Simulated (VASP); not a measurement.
```
HfSi2
1.0
    1.83907    -7.35869     0.00000
    1.83907     7.35869     0.00000
    0.00000     0.00000     3.67999
Hf Si
2 4
Cartesian
  1.83907  -5.80247   0.92000
  1.83907   5.80247   2.75999
  1.83907   3.67625   0.92000
  1.83907  -3.67625   2.75999
  1.83907   0.77752   2.75999
  1.83907  -0.77752   0.92000
```

All values below come from PBE GGA, VASP's PBE PAW potentials (set 64) (plane waves; VASP). Run with 300 eV cut-off, 6×6×6 Γ-centred mesh, Fermi-Dirac smearing of 0.10 eV, potentials Hf_pv Si.

At this cut-off the stress carries a Pulay error, which pulls relaxed volumes low.

Question: Give the stress tensor in GPa (positive for a compressed cell).

Answer: 
```
-0.64   0.00   0.00
 0.00  -1.91   0.00
 0.00   0.00  -2.35
```
The pressure is its mean diagonal, -1.64 GPa.

The structure comes from a computed database's HfSi2 entry; how it stands against other phases isn't given here. The cell was not relaxed at this level.
